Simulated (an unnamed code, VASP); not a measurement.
# Zn16Si25P6O81 (glassy 57SiO2-36ZnO-7P2O5 (mol %)) in two plane-wave programs, part 2 of 2

Wanted: the spread between two codes on one cell, functional and k mesh. Of the first pair: The structure shown is the start of the unnamed-code relaxation below; VASP solves that cell, so the two are compared at the walk's first step.

VASP 6.6.1 and the unnamed code.

So far. Step 3 (VASP: single point, revPBE, start cell, pair 1): The run ends at a pressure of 4.65 GPa, with forces up to 0.68 eV/Å.

### 6. VASP: single point, revPBE, relaxed atoms in a fixed cell, pair 2

Level of this step: revPBE; plane waves and PAW (Si, Zn, P, O) (VASP).

The same cell, functional and mesh now go to VASP, with its own data sets.

File INCAR:

```
SYSTEM = Zn16Si25P6O81
PREC = Accurate
ENCUT = 600
EDIFF = 1E-06
NELM = 120
ISMEAR = 0
SIGMA = 0.01
LREAL = Auto
ALGO = Normal
GGA = RE
NBANDS = 496
LORBIT = 11
LWAVE = .FALSE.
LCHARG = .FALSE.
ISIF = 2
LASPH = .TRUE.
GGA_COMPAT = .FALSE.
EFERMI = MIDGAP
NCORE = 4
```

File POSCAR:

```
Zn16Si25P6O81
1.0
   12.2665900000     -0.3077000000      0.0436700000
   -0.3077000000     11.9762400000     -0.0043500000
    0.0436700000     -0.0043500000     11.9597000000
Si Zn P O
25 16 6 81
Direct
    0.9494200000      0.5373200000      0.5165800000
    0.4497600000      0.1954100000      0.4272200000
    0.7941500000      0.8335300000      0.9806700000
    0.9349900000      0.7833500000      0.4416300000
    0.1770700000      0.7847900000      0.4806300000
    0.6405500000      0.2027800000      0.2473400000
    0.5598400000      0.3119300000      0.6375800000
    0.6857500000      0.0965700000      0.7201200000
    0.4804700000      0.9232500000      0.7491600000
    0.1022800000      0.2169100000      0.0852100000
    0.0956000000      0.0903100000      0.7245200000
    0.3203700000      0.0946500000      0.8381600000
    0.5237300000      0.0791100000      0.0835300000
    0.0352600000      0.8782200000      0.8824600000
    0.8829300000      0.4916300000      0.0958000000
    0.4723800000      0.5169900000      0.7814400000
    0.0272700000      0.2970000000      0.8360800000
    0.1425500000      0.5526800000      0.3650400000
    0.1992800000      0.9795600000      0.0513700000
    0.1645500000      0.7355600000      0.7413600000
    0.0834500000      0.1311900000      0.4779100000
    0.1334600000      0.4773200000      0.6820400000
    0.8613500000      0.2287700000      0.1448300000
    0.9106700000      0.8057800000      0.1939500000
    0.7337800000      0.0826100000      0.9588900000
    0.7586900000      0.8741900000      0.5955400000
    0.2736300000      0.9968100000      0.3265300000
    0.3035300000      0.3558200000      0.2460800000
    0.6928300000      0.5609000000      0.2615800000
    0.8326800000      0.1322400000      0.5031900000
[... 92 atom lines left out ...]
    0.8765400000      0.8858300000      0.4978600000
    0.6066200000      0.1288900000      0.9772700000
    0.0925300000      0.0540000000      0.5928900000
    0.5731800000      0.7647000000      0.0452000000
    0.3706200000      0.5153100000      0.8677200000
    0.8454600000      0.5128100000      0.9644800000
```

File KPOINTS:

```
Automatic mesh
0
Gamma
1 1 1
0 0 0
```

Potentials, in the order of the species: Si, Zn, P and O (PBE family, release 64).

The run is started by

```sh
$ mpirun -np 16 vasp_gam
```

Log:

```text
[banner, memory and clock lines left out]
running   16 mpi-ranks, on    1 nodes
[...]
[... a notice as in an earlier step ...]

 LDA part: xc-table for (Slater+PW92), standard interpolation
 POSCAR, INCAR and KPOINTS ok, starting setup
[...]
entering main loop
       N       E                     dE             d eps       ncg     rms          rms(c)
DAV:   1     0.144970330780E+05    0.14497E+05   -0.42942E+05   992   0.212E+03
DAV:   2     0.170110267592E+04   -0.12796E+05   -0.12315E+05  1096   0.587E+02
DAV:   3    -0.769686686742E+03   -0.24708E+04   -0.23843E+04  1080   0.260E+02
DAV:   4    -0.966972377360E+03   -0.19729E+03   -0.19529E+03  1168   0.812E+01
[...]
DAV:  19    -0.841597839371E+03    0.93933E-05   -0.60949E-05  1440   0.644E-02    0.104E-02
DAV:  20    -0.841597846736E+03   -0.73649E-05   -0.98844E-05  1152   0.244E-02    0.113E-02
DAV:  21    -0.841597845971E+03    0.76491E-06   -0.49348E-06  1032   0.180E-02
   1 F= -.84159785E+03 E0= -.84159785E+03  d E =0.000000E+00
```

From OUTCAR (step 6):

```text
  Total       14.7216468     14.8921849     11.6980882      0.8385665      1.3013599      0.5980389
  in kB       13.4334639     13.5890794     10.6744747      0.7651897      1.1874875      0.5457089
  external PRESSURE =      12.5656727 kB  Pullay stress =       0.0000000 kB

 POSITION                                       TOTAL-FORCE (eV/Angst)
 -----------------------------------------------------------------------------------
     11.50337      6.14069      6.21727        -0.057124     -0.025766      0.042996
      5.47555      2.20003      5.12821         0.030033      0.017025      0.029055
[...]
5.36885      6.82549      7.95369         0.011576     -0.040678      0.058899
      7.72247      4.65109      6.81609         0.108118     -0.040301     -0.093605
      6.08404      4.41180      8.87562        -0.000694      0.042356     -0.016701
     12.12184      2.20840      2.11351         0.001206      0.006955     -0.022251
      5.91142      9.93144     10.31105        -0.021657      0.037850      0.130000
      5.67909     11.22438      0.57408         0.042375     -0.105989     -0.071782
      1.36401      4.59409      9.38598        -0.028640      0.006599     -0.024996
      1.40350      7.45616      2.98986        -0.068630     -0.041401     -0.124678
      0.40708     11.76744      9.55906         0.007720      0.006343      0.021509
      7.43690      3.50652      1.98767        -0.106189      0.081246     -0.018527
      7.70688      2.43171      8.45318         0.004387     -0.020604     -0.041069
[...]
-----------------------------------------------------------------------------------
    total drift:                               -0.020205      0.005994     -0.004905

  FREE ENERGIE OF THE ION-ELECTRON SYSTEM (eV)
  ---------------------------------------------------
  free  energy   TOTEN  =      -841.5978459711 eV

  energy  without entropy=     -841.5978459711  energy(sigma->0) =     -841.59784597

[... 1 part as in an earlier step ...]

[... 2 further parts left out ...]
[key lines of the parts left out:]
E-fermi :   2.7267
```

The run ends at a pressure of 1.26 GPa, with forces up to 0.26 eV/Å.

### 7. Side by side

What differs besides the data sets and the points named for the pairs above, as far as they apply: the cutoff is 420 eV in the unnamed code and 600 eV in VASP (PREC = Accurate, projectors in real space). Total energies have different zeros and are not compared.

Compared:

| quantity | unnamed code | VASP | difference |
| --- | --- | --- | --- |
| pressure (GPa) | 1.58 | 1.26 | +0.33 |
| gap on the k mesh (eV) | 3.167 | 3.148 | +0.019 |

Forces on 8 of the 128 atoms, those with the largest forces and the largest differences (eV/Å; atoms numbered as in POSCAR):

| atom | unnamed code x, y, z | VASP x, y, z |
| --- | --- | --- |
| O63 | 0.000, -0.016, 0.017 | 0.048, -0.069, 0.153 |
| O70 | 0.005, 0.006, -0.022 | 0.045, 0.070, -0.177 |
| O89 | -0.032, 0.003, -0.019 | -0.115, -0.110, -0.095 |
| O91 | -0.028, 0.014, 0.012 | -0.217, 0.113, 0.079 |
| O94 | -0.002, -0.006, -0.003 | 0.141, -0.020, -0.104 |
| O97 | 0.014, 0.004, 0.002 | -0.068, 0.208, -0.012 |
| O106 | -0.022, 0.001, -0.027 | 0.118, -0.006, 0.106 |
| O126 | -0.012, 0.009, 0.000 | -0.120, 0.124, -0.047 |

The forces differ by 46 meV/Å r.m.s., where the r.m.s. force is 0.010 eV/Å in the unnamed code and 0.049 eV/Å in VASP: the atoms lie near their places of rest in the unnamed code, so a percentage would say little (all taken over all components). A gap on the mesh is an upper bound, since the band edges may lie between its points.

### 8. Results

* r.m.s. force difference (single point, revPBE, start cell, pair 1): 49 meV/Å
* r.m.s. force difference (single point, revPBE, relaxed atoms in a fixed cell, pair 2): 46 meV/Å

The r.m.s. force difference is 49 meV/Å (single point, revPBE, start cell, pair 1), beyond the 12 meV/Å picked in this series as the mark of a large difference. What causes the difference of the single point, revPBE, start cell, pair 1 pair stays open here. What causes the difference of the single point, revPBE, relaxed atoms in a fixed cell, pair 2 pair stays open here. How closely two codes agree says nothing of how well the functional describes the real material.

[Lines on the potential files, build, host, timing and source positions are cut from VASP's logs without a mark.]

[Logs are printed without paths, hosts, clocks, repeated set-up lines and the standing remarks that a program may print on its own settings, such as how far it seeks lower states.]

[Hosts, paths, dates, database ids (printed as entryN), source tags and the programs' standing remarks are cut or masked in the printed files.]

[VASP runs that did not converge can be left out without a line of their own.]
